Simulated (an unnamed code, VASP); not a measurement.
# Two plane-wave programs on SnGeH2

```
CELL_PARAMETERS angstrom
4.19090 0.00000 0.00000
-2.09545 3.62942 0.00000
0.00000 0.00000 32.00000
ATOMIC_POSITIONS crystal
Ge 0.33333 0.66667 0.51362
Sn 0.66667 0.33333 0.48625
H 0.33333 0.66667 0.56195
H 0.66667 0.33333 0.43225
```

Change from the starting cell: biaxial strain -0.040, atoms relaxed.

Alike in both runs: functional PBE; dispersion D3(BJ); k mesh 9 × 9 × 1; occupations gaussian, width 0.02 eV; no spin polarisation.

The unnamed code relaxed the structure, and its values are those at the end. VASP's run is a single point on that final structure, the one shown.

|  | VASP | unnamed code |
| --- | --- | --- |
| version | VASP 6.6.1 | unnamed code |
| potentials or method | VASP PAW PBE potentials, release 64 (Ge_d, Sn_d, H) | scalar-relativistic, plane waves, PAW |
| plane-wave cutoff (eV) | 520 | 420 |
| valence electrons in the cell | 30 | 30 |

VASP gave:

| Item | Value |
| --- | --- |
| gap on the k mesh at the Fermi level (eV) | 1.25 |
| least direct gap on the mesh (eV) | 1.25 |
| rms of the force components (eV/Å) | 0.014 |

Q: What did the unnamed code give for the same quantities?

A: gap on the k mesh at the Fermi level (eV): 1.24; least direct gap on the mesh (eV): 1.24; rms of the force components (eV/Å): 0.001.

The unnamed code warned: «stress_scf_threshold_loose».

Caveats: spin-orbit coupling is left out, which moves the levels of the heavy elements.
